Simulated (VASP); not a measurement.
Output of a VASP run:

OSZICAR:
```
       N       E                     dE             d eps       ncg     rms          rms(c)
DAV:   1     0.594834418829E+02    0.59483E+02   -0.88628E+03  1896   0.126E+03
DAV:   2    -0.582833589081E+02   -0.11777E+03   -0.11194E+03  2087   0.293E+02
DAV:   3    -0.634547707082E+02   -0.51714E+01   -0.51485E+01  2272   0.630E+01
DAV:   4    -0.634937339754E+02   -0.38963E-01   -0.38954E-01  2052   0.570E+00
DAV:   5    -0.634942669698E+02   -0.53299E-03   -0.53299E-03  2257   0.661E-01    0.975E+00
DAV:   6    -0.576186747848E+02    0.58756E+01   -0.38610E+00  1912   0.317E+01    0.113E+01
DAV:   7    -0.576717853799E+02   -0.53111E-01   -0.35031E-01  1872   0.730E+00    0.675E+00
DAV:   8    -0.575889267928E+02    0.82859E-01   -0.26393E-01  1872   0.502E+00    0.147E+00
DAV:   9    -0.577405077182E+02   -0.15158E+00   -0.11023E-01  1882   0.336E+00    0.509E-01
DAV:  10    -0.577390353485E+02    0.14724E-02   -0.75018E-03  1982   0.949E-01    0.244E-01
DAV:  11    -0.577386249277E+02    0.41042E-03   -0.38131E-03  1942   0.664E-01    0.206E-01
DAV:  12    -0.577416888083E+02   -0.30639E-02   -0.41499E-03  1872   0.606E-01    0.662E-02
DAV:  13    -0.577393185845E+02    0.23702E-02   -0.85054E-04  1872   0.315E-01    0.735E-02
DAV:  14    -0.577401449372E+02   -0.82635E-03   -0.34561E-05  2072   0.555E-02    0.637E-02
DAV:  15    -0.577400258988E+02    0.11904E-03   -0.85747E-07  2197   0.887E-03    0.676E-02
DAV:  16    -0.577422962719E+02   -0.22704E-02   -0.78413E-04  1872   0.272E-01    0.276E-02
DAV:  17    -0.577423154787E+02   -0.19207E-04   -0.48903E-05  2142   0.618E-02    0.290E-02
DAV:  18    -0.577423181811E+02   -0.27024E-05   -0.24024E-06  1887   0.175E-02    0.235E-02
DAV:  19    -0.577423181652E+02    0.15945E-07   -0.16612E-07  1533   0.324E-03
   1 F= -.57742318E+02 E0= -.57742318E+02  d E =0.000000E+00
       N       E                     dE             ncg
```

### OUTCAR
```
------------------------ aborting loop because EDIFF is reached ----------------------------------------
  FORCE on cell =-STRESS in cart. coord.  units (eV):
  Direction    XX          YY          ZZ          XY          YZ          ZX
  --------------------------------------------------------------------------------------
  Total        0.0010243      0.0010243      0.0010243     -0.0000000     -0.0000000     -0.0000000
  in kB        0.0313624      0.0313624      0.0313624     -0.0000000     -0.0000000     -0.0000000
  external PRESSURE =       0.0313624 kB  Pullay stress =       0.0000000 kB
  volume of cell :       52.32
      direct lattice vectors                 reciprocal lattice vectors
     0.000000000  2.968652744  2.968652744    -0.168426570  0.168426570  0.168426570
     2.968652744  0.000000000  2.968652744     0.168426570 -0.168426570  0.168426570
     2.968652744  2.968652744  0.000000000     0.168426570  0.168426570 -0.168426570
 POSITION                                       TOTAL-FORCE (eV/Angst)
 -----------------------------------------------------------------------------------
      0.00000      0.00000      0.00000        -0.000000     -0.000000      0.000000
      1.48433      1.48433      1.48433         0.000000      0.000000     -0.000000
 -----------------------------------------------------------------------------------
    total drift:                                0.000000      0.000000      0.000000
  FREE ENERGIE OF THE ION-ELECTRON SYSTEM (eV)
  ---------------------------------------------------
  free  energy   TOTEN  =       -57.7423181652 eV

  energy  without entropy=      -57.7423181652  energy(sigma->0) =      -57.74231817

 total charge

# of ion       s       p       d       tot
------------------------------------------
    1        0.654   0.391   9.406  10.451
    2        1.331   2.331   0.000   3.663
--------------------------------------------------
tot          1.985   2.723   9.406  14.114
```
(Selected blocks of OUTCAR.)

File POSCAR:
```
HgS
1
    0.0000000000     2.9686527444     2.9686527444
    2.9686527444     0.0000000000     2.9686527444
    2.9686527444     2.9686527444     0.0000000000
Hg S
1 1
Direct
  0.0000000000   0.0000000000   0.0000000000
  0.2500000000   0.2500000000   0.2500000000
```

**Question.** Write an INCAR and KPOINTS that could have produced this output.

**Answer.** Several could match; the one computed here: the input of the run itself, r2SCAN meta-GGA, plane waves, VASP's PBE PAW potentials (set 64).

INCAR:
```
ISIF = 2   # forces and stress, cell fixed
EDIFF = 1E-7   # SCF stop (eV)
LREAL = F
ALGO = Normal
LCHARG = F
LASPH = T
LORBIT = 11   # lm-projected
LMIXTAU = T
LMAXMIX = 6   # l cut-off of mixed one-centre charges
SYSTEM = HgS
ISMEAR = -5   # tetrahedra, Bloechl
NELM = 100   # most electronic steps
NEDOS = 601   # DOS grid
METAGGA = R2SCAN
ENCUT = 520
LWAVE = F
PREC = Accurate
```

File KPOINTS:
```
Automatic mesh
0
Gamma
12 12 12
0 0 0
```

**KPOINTS_OPT**
```
k-points along high-symmetry lines
10
Line-mode
Reciprocal
  0.000000   0.000000   0.000000 ! GAMMA
 -0.500000  -0.500000   0.000000 ! X

 -0.500000  -0.500000   0.000000 ! X
 -0.375000  -0.375000   0.250000 ! U

 -0.375000  -0.000000   0.375000 ! K
  0.000000   0.000000   0.000000 ! GAMMA

  0.000000   0.000000   0.000000 ! GAMMA
 -0.000000  -0.000000   0.500000 ! L

 -0.000000  -0.000000   0.500000 ! L
 -0.500000  -0.250000   0.250000 ! W

 -0.500000  -0.250000   0.250000 ! W
 -0.500000  -0.500000   0.000000 ! X
```

POTCAR, in this order: Hg S (PBE.64 set). Program: vasp_std.

For a metal the tetrahedron method with Blöchl corrections gives inexact stress and forces.

The compound is HgS in the zinc blende structure, metacinnabar; cinnabar is the stable form. It was relaxed first.
